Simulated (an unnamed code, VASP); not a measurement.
# TiS2 in two plane-wave programs, part 2 of 2

One calculation is typed for both programs; each brings its own data sets. How far apart do they land? The cell is taken from a series of runs on this material, whose earlier steps may have relaxed, scaled, displaced or heated it; both programs get it as it stands.

VASP 6.6.1 and the unnamed code.

So far: Starting point; VASP: zone-centre phonons, LDA, pair 1.

**3. The unnamed code: zone-centre phonons, LDA, pair 1**

Level of this step: the unnamed code beside VASP: Kohn-Sham DFT, plane waves, LDA (unnamed code).

The unnamed code runs on its PAW soft_1 files.

The same cell, functional (in two slightly different forms), mesh and smearing now go to the unnamed code, which takes its cutoff from its data sets.

The input, input.yaml:

```yaml
crystal:
  lattice:
    - [3.4861046551, 0.0, 0.0]
    - [-1.7430523276, 2.8752906586, 0.0]
    - [0.0, 0.0, 29.504]
  atoms:
    - { symbol: Ti, position: [0.0, 0.0, 0.3389370933] }
    - { symbol: S, position: [0.3366549193, 0.6733098385, 0.3856894823] }
    - { symbol: S, position: [0.6633450807, 0.3266901615, 0.2921847043] }
  periodic: [true, true, false]
kpoints:
  mp_grid: { grid: [15, 15, 1] }
hamiltonian:
  xc: lda
  pseudopotentials: { kind: paw, paw: { folder: soft_1 }, xc_functional: pbe }
scf:
  occupations: { method: methfessel_paxton, width: 0.2 }
output:
  eigenvalues: true
phonons:
  method: dfpt
```

Command:

```console
$ dft run input.yaml --threads 4 --pin off --max-ram 16384MiB --backend cpu --events-out ev --progress --plain --runs-dir out
```

Numbers of over 12 decimals in the logs are rounded to 6 here.

The program printed:

```text
Warning: crystal.symmetry: narrowed to the stabiliser of the run's FFT grids — unitary ops 4 → 2. A phonons.method: dfpt run fills in the rows of the dynamical matrix that it does not solve by its symmetry operations, which is exact only for operations that map its FFT grids onto themselves: filled in by any other, the frequencies could depend on the order in which like atoms are typed, or, by more than the grids' own error, on where the crystal sits among the grids' points. Excluded: 2 operations. The run can therefore solve more perturbations, solve them on more k-points, or both, and cost more. [rest of the remark cut]
Engine: dft, aarch64-unknown-linux-gnu
Pseudopotentials: kind: paw
Pseudopotential: Ti, paw, valence charge 12, recommended cutoff 420 eV (normal), soft_1/Ti.paw
Pseudopotential: S, paw, valence charge 6, recommended cutoff 420 eV (normal), soft_1/S.paw
Functional definition: SPW92
  exchange = slater_x
  correlation = pw_c
Crystal: 3 atoms, lattice volume = 295.735 Å³
Basis set: ecut = 420 eV, 5799 PW (Γ), exchange–correlation on 48×48×400 points (8 copies of the dense FFT grid, shifted against one another)
Bands: 16, of which v1, the nominal top of the filled ones, is band 12 counted from 1 (11 counted from 0)
Symmetry: 4 space group operations
k-points: 64 of 225 (irreducible under 2 space group operations, time reversal used)
Non-local potential: Ti, projectors of the file, l = 0: 3, l = 1: 2, l = 2: 3, l = 3: 1
Non-local potential: S, projectors of the file, l = 0: 2, l = 1: 2, l = 2: 1
PAW form: soft (Blöchl's): semilocal exchange-correlation on the pseudo side does not see the compensation charge
PAW frozen core: Ti, regenerated for the run's functional, and the local potential with it (the file was generated under x = pbe(κ = 0.804, μ = 0.219515), c = pbe(β = 0.066725))
PAW frozen core: S, regenerated for the run's functional, and the local potential with it (the file was generated under x = pbe(κ = 0.804, μ = 0.219515), c = pbe(β = 0.066725))
PAW one-centre angular grid: Ti, 590 points (default); XC on 64 Gauss nodes
PAW one-centre angular grid: S, 110 points (default); XC on 64 Gauss nodes
Initial density: superposition of atomic densities (neutral atoms: chi_scale 0, normalization atom)
Initial wavefunctions: pseudopotential atomic-orbital guess
Functional: x = slater, c = lda
SCF iter   1: F=—  HF=-4194.225019 eV  |F-HF|=—  |Δ(HF+E_count)|=         —  Δρ=3.06e-2  dr2=3.51e0  ethr=3.10e-3  ⟨swp⟩=15.4  Hψ=10298  notcnv=0
preconditioner: auto → none  [insulator: Δε(μ)=0.818 eV  Ē_g=7.791 eV  σ=0.200 eV  W_gap=1.02  n_scr=16 (ndim 8)  ℏωp=8.6 eV  f_vac=0.765  D(μ)=-0.01/eV (n_scr^D=0)  ε∞_Penn≈2.2]
SCF iter   2: F=—  HF=-4194.435808 eV  |F-HF|=—  |Δ(HF+E_count)|=   2.11e-1  S|Δr|=    0.00e0  Δρ=5.13e-2  dr2=1.39e1  ethr=3.10e-3  ⟨swp⟩=5.1  Hψ=3620  notcnv=0  recentre
preconditioner: auto → LDOS  [metal: Δε(μ)=0.006 eV  Ē_g=6.059 eV  σ=0.200 eV  W_gap=0.03  n_scr=16 (ndim 8)  ℏωp=8.6 eV  f_vac=0.771  D(μ)=3.27/eV (n_scr^D=12)  β→1.0]
SCF iter   3: F=—  HF=-4193.479844 eV  |F-HF|=—  |Δ(HF+E_count)|=   9.56e-1  S|Δr|=    0.00e0  Δρ=1.59e-2  dr2=9.34e-1  ethr=3.10e-3  ⟨swp⟩=4.7  Hψ=3154  notcnv=0
SCF iter   4: F=—  HF=-4193.254726 eV  |F-HF|=—  |Δ(HF+E_count)|=   2.25e-1  S|Δr|=    0.00e0  Δρ=2.46e-3  dr2=1.88e-2  ethr=3.10e-3  ⟨swp⟩=3.0  Hψ=2177  notcnv=0
SCF iter   5: F=—  HF=-4193.255063 eV  |F-HF|=—  |Δ(HF+E_count)|=   3.36e-4  S|Δr|=    0.00e0  Δρ=8.06e-4  dr2=1.38e-3  ethr=7.82e-5  ⟨swp⟩=3.0  Hψ=2194  notcnv=0
SCF iter   6: F=—  HF=-4193.254771 eV  |F-HF|=—  |Δ(HF+E_count)|=   2.92e-4  S|Δr|=    0.00e0  Δρ=2.02e-4  dr2=7.32e-5  ethr=5.75e-6  ⟨swp⟩=3.7  Hψ=2460  notcnv=0
SCF iter   7: F=—  HF=-4193.254784 eV  |F-HF|=—  |Δ(HF+E_count)|=   1.34e-5  S|Δr|=    0.00e0  Δρ=1.56e-5  dr2=2.07e-6  ethr=3.05e-7  ⟨swp⟩=2.6  Hψ=2089  notcnv=0
SCF iter   8: F=—  HF=-4193.254693 eV  |F-HF|=—  |Δ(HF+E_count)|=   9.19e-5  S|Δr|=    0.00e0  Δρ=6.08e-6  dr2=1.16e-7  ethr=8.64e-9  ⟨swp⟩=3.5  Hψ=2123  notcnv=0
SCF iter   9: F=—  HF=-4193.254693 eV  |F-HF|=—  |Δ(HF+E_count)|=   2.78e-8  S|Δr|=    0.00e0  Δρ=1.29e-6  dr2=3.94e-9  ethr=4.83e-10  ⟨swp⟩=3.1  Hψ=1930  notcnv=0
SCF iter  10: F=—  HF=-4193.254693 eV  |F-HF|=—  |Δ(HF+E_count)|=   1.61e-9  S|Δr|=    0.00e0  Δρ=2.35e-7  dr2=1.48e-10  ethr=1.64e-11  ⟨swp⟩=3.3  Hψ=2276  notcnv=0
SCF iter  11: F=—  HF=-4193.254693 eV  |F-HF|=—  |Δ(HF+E_count)|=  6.08e-10  S|Δr|=    0.00e0  Δρ=7.82e-8  dr2=2.80e-11  ethr=1.00e-12  ⟨swp⟩=3.9  Hψ=2490  notcnv=0
SCF iter  12: F=-4193.254693 eV  HF=-4193.254693 eV  |F-HF|=4.73e-11  |Δ(HF+E_count)|=  3.09e-10  S|Δr|=    0.00e0  Δρ=1.33e-8  dr2=1.10e-12  ethr=1.00e-12  ⟨swp⟩=12.8  Hψ=7829  notcnv=0
SCF 1 converged in 12 iterations: F = -4193.254693 eV  dr2 = 1.10e-12
  greatest PAW one-centre occupation: 0.998 electrons in one spin orbital (limit 2), on the Ti atom at site 0 (counted from 0), in its partial waves of l = 0
DFPT response loops at Γ: preconditioner auto → none (partly filled bands, converged f_vac=0.773); β = 0.50; Broyden in place of MSR1
SCF converged after 12 iterations
Stability not checked: this state was not tested for a lower state beside it, because cold or Methfessel-Paxton smearing, or corrected tetrahedra, fill the levels in a way that the test cannot read (fill_not_monotonic; see scf.lower_state_search)
Free energy (F): -4193.254693 eV
Harris-Foulkes:  -4193.254693 eV  (|F-HF|=4.73e-11)
Internal energy: -4193.258391 eV  (E = F + TS)
E sigma→0 (E₀):  -4193.255617 eV
Entropy (-TS):   0.003699 eV (1.233 meV/atom)
Fermi energy:    -5.955680 eV
--- Per-component energies (eV) ---
  E_band       = -542.601986
  E_kinetic    = 491.254236
  E_local      = -33041.832165  (includes V_loc(G=0)·N_el)
  E_nonlocal   = 134.614161
  E_hartree    = 16188.748955
  E_xc         = -291.628114
  E_vxc        = -311.024110  (∫ρ·V_xc dr)
  E_paw        = -2146.322346  (= ΣΔE_a)
  E_vpaw       = -193.112018  (= ΣTr[D̂ρ^β])
  E_aug_tail   = -0.000077  (compensation charges beyond the density's cutoff)
  E_ewald      = 14471.274613
  E_core_change = 0.632346  (= ΣΔE_core)
  E_smearing   = 0.003699  (= −TS)
  E_closure    = -0.000000  (closes the sum)
  Σ components = -4193.254693   (vs F -4193.254693, Δ=0.00e0)
--- Band table (eV; the first three rows and the last of 64) ---
  k-point 0: bands = [... 8 lower, -8.7695, -7.3294, -6.0846, -5.7920, -5.7176, -5.4937, -4.8382, -2.1969]
  k-point 1: bands = [... 8 lower, -8.9632, -7.1594, -6.4459, -6.3225, -5.3689, -5.3301, -4.7387, -2.3234]
  k-point 2: bands = [... 8 lower, -8.9626, -7.2040, -6.9053, -6.8749, -5.3300, -4.9566, -4.5427, -2.7272]
  k-point 63: bands = [... 8 lower, -9.0705, -8.8942, -8.4995, -7.5372, -5.0337, -4.5410, -4.3948, -2.9944]
--- Phonons (Γ-DFPT): 9 representative perturbations + reference, on 64 of 225 k-points (Σ response iterations 47) ---
  ASR residual: 5.714e-5 → 0.000e0 eV/Å²; symmetrization residual: 8.976e-6 eV/Å²
  The last average, over the group as it would stand without the narrowing to the FFT grids, took up to 1.603e-6 eV/Å² of the zone centre's force constants
  ASR residual per site (eV/Å²): 5.71e-5 2.66e-5 2.39e-5
  Γ frequencies (cm⁻¹): 0.00 0.00 0.00 144.30 146.87 241.13 248.72 325.62 368.43
  non-analytic LO–TO correction: not included (Born effective charges unavailable; polar crystals: no LO–TO splitting at Γ)
```

Elapsed: 1.7 min, on 4 threads of Arm Neoverse V1, shared host; peak memory 1.3 GiB.

**4. Comparison**

Known differences besides the potentials themselves: the unnamed code cuts the interaction across the vacuum, VASP repeats the sheet without a dipole correction; the cutoff is 420 eV in the unnamed code and 500 eV in VASP; VASP's log shows a relativistic correction to its local exchange, the unnamed code's none. Total energies have different zeros and are not compared.

Both answers:

| quantity | unnamed code | VASP | difference |
| --- | --- | --- | --- |
| optical mode 1 (cm⁻¹) | 144.3 | 146.1 | -1.20 % |
| optical mode 2 (cm⁻¹) | 146.9 | 147.7 | -0.56 % |
| optical mode 3 (cm⁻¹) | 241.1 | 241.0 | +0.05 % |
| optical mode 4 (cm⁻¹) | 248.7 | 248.3 | +0.16 % |
| optical mode 5 (cm⁻¹) | 325.6 | 325.4 | +0.06 % |
| optical mode 6 (cm⁻¹) | 368.4 | 368.3 | +0.04 % |

Modes are paired by rising frequency, not by their patterns, so a pair may set unlike modes beside each other; they are those without the splitting of longitudinal modes. Where the cell holds vacuum, a pressure given here is an average over it and none of the material.

**5. The unnamed code: zone-centre phonons, LDA, pair 2**

Second derivatives magnify differences that forces hide, and they need a tight electronic threshold.

The cell is taken from a series of runs on this material, whose earlier steps may have relaxed, scaled, displaced or heated it; both programs get it as it stands.

input.yaml, the sections that differ from step 3:

```yaml
crystal:
  lattice:
    - [3.3200996716, 0.0, 0.0]
    - [-1.6600498358, 3.0190551916, 0.0]
    - [0.0, 0.0, 29.504]
  atoms:
    - { symbol: Ti, position: [0.0, 0.0, 0.3389370933] }
    - { symbol: S, position: [0.3304511143, 0.6609022286, 0.3856949231] }
    - { symbol: S, position: [0.6695488857, 0.3390977714, 0.2921792635] }
  periodic: [true, true, false]
# kpoints, hamiltonian, scf, output, phonons: as in step 3
```

The program printed:

```text
[...]
Crystal: 3 atoms, lattice volume = 295.735 Å³
Basis set: ecut = 420 eV, 5813 PW (Γ), exchange–correlation on 48×48×400 points (8 copies of the dense FFT grid, shifted against one another)
Bands: 16, of which v1, the nominal top of the filled ones, is band 12 counted from 1 (11 counted from 0)
Symmetry: 4 space group operations
[...]
k-point 2: bands = [... 8 lower, -8.6705, -7.4987, -6.9744, -6.4797, -5.4951, -4.8065, -4.4984, -2.8726]
  k-point 63: bands = [... 8 lower, -8.9666, -8.7756, -8.6363, -7.6234, -5.1215, -4.5615, -4.1190, -3.1432]
[...]
ASR residual: 6.422e-5 → 0.000e0 eV/Å²; symmetrization residual: 1.113e-5 eV/Å²
[...]
ASR residual per site (eV/Å²): 6.42e-5 2.24e-5 2.40e-5
  Γ frequencies (cm⁻¹): 0.00 0.00 0.00 146.84 147.47 241.46 248.29 324.60 367.97
[...]
[key lines of the parts left out:]
SCF converged after 12 iterations
Free energy (F): -4193.254325 eV
Fermi energy:    -5.951662 eV
```

Elapsed: 95 s, on 4 threads of Arm Neoverse V1, shared host; peak memory 1.3 GiB.

**6. VASP: zone-centre phonons, LDA, pair 2**

The same cell, functional (in two slightly different forms), mesh and smearing now go to VASP, with its own data sets.

The input, INCAR:

```
SYSTEM = TiS2
PREC = Accurate
ENCUT = 500
EDIFF = 1E-08
NELM = 120
ISMEAR = 1
SIGMA = 0.2
LREAL = .FALSE.
ALGO = Normal
GGA = PW92
NBANDS = 18
LASPH = .TRUE.
LORBIT = 11
LWAVE = .FALSE.
LCHARG = .FALSE.
ISIF = 2
IBRION = 8
GGA_COMPAT = .FALSE.
NELMDL = -8
KPAR = 2
```

The input, POSCAR:

```
TiS2
1.0
    3.3200996716      0.0000000000      0.0000000000
   -1.6600498358      3.0190551916      0.0000000000
    0.0000000000      0.0000000000     29.5040000000
Ti S
1 2
Direct
    0.0000000000      0.0000000000      0.3389370933
    0.3304511143      0.6609022286      0.3856949231
    0.6695488857      0.3390977714      0.2921792635
```

The input, KPOINTS:

```
Automatic mesh
0
Gamma
15 15 1
0 0 0
```

PAW data sets: Ti_sv and S (LDA family, release 64).

Command:

```console
$ mpirun -np 2 vasp_std
```

The program printed:

```text
[banner, memory and clock lines left out]
running    2 mpi-ranks, on    1 nodes
[...]
[... a notice as in an earlier step ...]

 LDA part: xc-table for (Slater(with rela. corr.)+PW92), standard interpolation
 POSCAR, INCAR and KPOINTS ok, starting setup
[...]
entering main loop
       N       E                     dE             d eps       ncg     rms          rms(c)
DAV:   1     0.175061275688E+03    0.17506E+03   -0.10571E+04  2824   0.980E+02
DAV:   2     0.190527871512E+01   -0.17316E+03   -0.16933E+03  3050   0.243E+02
DAV:   3    -0.242571382765E+02   -0.26162E+02   -0.26020E+02  3908   0.878E+01
DAV:   4    -0.253988209687E+02   -0.11417E+01   -0.11395E+01  3178   0.182E+01
[...]
DAV:  31    -0.217735810545E+02   -0.35402E-07   -0.24578E-10  1774   0.139E-04    0.959E-05
DAV:  32    -0.217735810682E+02   -0.13660E-07    0.11163E-10  1468   0.659E-05    0.515E-05
DAV:  33    -0.217735810735E+02   -0.53055E-08    0.16235E-10  1464   0.505E-05
   1 F= -.21773581E+02 E0= -.21774701E+02  d E =0.335939E-02
[...]
RMM:  17    -0.993480274962E-01   -0.23968E-07    0.71676E-08  6164   0.597E-05    0.396E-06
RMM:  18    -0.993480052252E-01    0.22271E-07   -0.61476E-08  6242   0.447E-05    0.182E-06
RMM:  19    -0.993480067455E-01   -0.15203E-08   -0.18227E-08  6290   0.351E-05    0.625E-07
 first order change of Fermi-energy   0.14047E+00
 force on displaced ion       2 direction 2 :   0.000  -4.032   0.496
 Linear response progress:
  Degree of freedom:   6/  6
       N       E                     dE             d eps       ncg     rms          rms(c)
RMM:   1    -0.166738257688E+00   -0.16674E+00   -0.17374E-01  5719   0.204E+00
RMM:   2    -0.147587594768E+00    0.19151E-01   -0.12855E-02  4649   0.640E-01    0.176E-01
RMM:   3    -0.147938201560E+00   -0.35061E-03   -0.13765E-03  4396   0.267E-01    0.131E-01
RMM:   4    -0.147987094593E+00   -0.48893E-04   -0.66951E-04  4588   0.201E-01    0.671E-02
[...]
RMM:  17    -0.148085344662E+00    0.55060E-07    0.21614E-08  5848   0.108E-04    0.170E-05
RMM:  18    -0.148085357578E+00   -0.12916E-07    0.81617E-08  5816   0.791E-05    0.765E-06
RMM:  19    -0.148085349417E+00    0.81613E-08    0.48013E-08  5257   0.760E-05    0.526E-06
 first order change of Fermi-energy  -0.74504E+00
 force on displaced ion       2 direction 3 :   0.000   0.517  -9.577
 Linear response finished
```

Hardware: 2 MPI ranks of Intel Xeon 6975P-C (Granite Rapids), shared host.

Parts of OUTCAR (step 6):

```text
  Total       -0.4599593     -2.3523928     -0.0116584      0.0000000     -0.0018129      0.0000000
  in kB       -2.4918785    -12.7443399     -0.0631604      0.0000000     -0.0098216      0.0000000
  external PRESSURE =      -5.0997930 kB  Pullay stress =       0.0000000 kB

 POSITION                                       TOTAL-FORCE (eV/Angst)
 -----------------------------------------------------------------------------------
      0.00000      0.00000     10.00000         0.000000      0.000000      0.000000
     -0.00000      1.99530     11.37954         0.000000     -0.000605      0.005316
      1.66005      1.02375      8.62046        -0.000000      0.000605     -0.005316
 -----------------------------------------------------------------------------------
    total drift:                               -0.000000     -0.000001      0.000025

[... 1 part as in an earlier step ...]

[... 1 further part left out ...]
```

**7. Differences**

Compared:

| quantity | unnamed code | VASP | difference |
| --- | --- | --- | --- |
| optical mode 1 (cm⁻¹) | 146.8 | 148.8 | -1.32 % |
| optical mode 2 (cm⁻¹) | 147.5 | 148.8 | -0.91 % |
| optical mode 3 (cm⁻¹) | 241.5 | 241.2 | +0.11 % |
| optical mode 4 (cm⁻¹) | 248.3 | 248.3 | +0.01 % |
| optical mode 5 (cm⁻¹) | 324.6 | 324.5 | +0.03 % |
| optical mode 6 (cm⁻¹) | 368.0 | 367.8 | +0.05 % |

Modes are paired by rising frequency, not by their patterns, so a pair may set unlike modes beside each other; they are those without the splitting of longitudinal modes. Where the cell holds vacuum, a pressure given here is an average over it and none of the material.

**8. Outcome**

```json
{"r.m.s. difference of the optical zone-centre modes, each program's sorted by frequency (zone-centre phonons, LDA, pair 1)": "0.82 cm⁻¹", "difference in optical mode 1 (zone-centre phonons, LDA, pair 1)": "-1.2 %", "r.m.s. difference of the optical zone-centre modes, each program's sorted by frequency (zone-centre phonons, LDA, pair 2)": "0.98 cm⁻¹", "difference in optical mode 1 (zone-centre phonons, LDA, pair 2)": "-1.3 %"}
```

What this shows: The r.m.s. difference of the optical zone-centre modes, each program's sorted by frequency is 0.82 cm⁻¹ (zone-centre phonons, LDA, pair 1). Among the rows given in per cent, the largest difference of the zone-centre phonons, LDA, pair 1 pair is in optical mode 1, -1.2 %. Among the rows given in per cent, the largest difference of the zone-centre phonons, LDA, pair 2 pair is in optical mode 1, -1.3 %. Such differences can come from data sets, numerical settings and the points named under the comparisons, not from the functional's error against experiment.

[Lines on the potential files, build, host, timing and source positions are cut from VASP's logs without a mark.]

[Logs are printed without paths, hosts, clocks, repeated set-up lines and the standing remarks that a program may print on its own settings, such as how far it seeks lower states.]

[Hosts, paths, dates, database ids (printed as entryN), source tags and the programs' standing remarks are cut or masked in the printed files.]

[VASP runs that did not converge can be left out without a line of their own.]
